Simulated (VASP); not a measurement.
VASP runs on ZrCu (space group Pm-3m) share one base input (PBE GGA, plane waves, VASP's PBE PAW potentials (set 64)) and change the settings named in each case.

POSCAR:
```
ZrCu
6.505320
  0.5000000000   0.0000000000   0.0000000000
  0.0000000000   0.5000000000   0.0000000000
  0.0000000000   0.0000000000   0.5000000000
Zr Cu
1 1
Cart
  0.2500000000   0.2500000000   0.2500000000
  0.0000000000   0.0000000000   0.0000000000
```

### KPOINTS
```
Automatic mesh
0
Gamma
10 10 10
0 0 0
```

### INCAR
```
LWAVE=.FALSE.
ALGO=Normal
SYSTEM=ZrCu
ISIF=2
EDIFF=1E-6   ! SCF stop (eV)
LREAL=.FALSE.   ! projection in real space or not
PREC=Accurate
LMAXMIX=4
LASPH=.TRUE.
NELM=100   ! most electronic steps
GGA=PE   ! PBE
LCHARG=.FALSE.
ENCUT=400   ! plane-wave cut-off (eV)
SIGMA=0.1   ! width (eV)
ISMEAR=1   ! Methfessel-Paxton
```

POTCAR, in this order: Zr_sv Cu (PBE.64 set). Program: vasp_std.

```json
[
 {"change": "base run", "E(σ→0) (eV/atom)": "-6.2385", "pressure (GPa)": "1.91", "−TS (eV)": "0.0012"},
 {"change": "ENCUT = 520, POTCAR Zr_sv Cu_pv (PBE.64 set)", "E(σ→0) (eV/atom)": "-6.2524", "pressure (GPa)": "?", "−TS (eV)": "?"},
 {"change": "ENCUT = 520", "E(σ→0) (eV/atom)": "-6.2375", "pressure (GPa)": "2.25", "−TS (eV)": "0.0012"},
 {"change": "ENCUT = 800", "E(σ→0) (eV/atom)": "-6.2375", "pressure (GPa)": "2.31", "−TS (eV)": "0.0012"}
]
```

**Question.** Fill in the missing entries.

**Answer.** 
- ENCUT = 520, POTCAR Zr_sv Cu_pv (PBE.64 set), pressure (GPa): 1.32
- ENCUT = 520, POTCAR Zr_sv Cu_pv (PBE.64 set), −TS (eV): 0.0010

Energies of different potentials or functionals have different zeros.  The base run's pressure lies -0.39 GPa from that at 800 eV (Pulay error).

Left out are runs that ran out of time, are held back, or changed the cell or the kind of run, fixed moments of cells without a moment, rows past the twelfth, gaps on odd meshes, pressures of charged cells and columns that move by less than the noise.

The structure comes from a computed database's ZrCu entry (Pm-3m); how it stands against other phases isn't given here. The cell was not relaxed at this level. The electron count is odd and the run is not spin-polarised, which forces a metal.
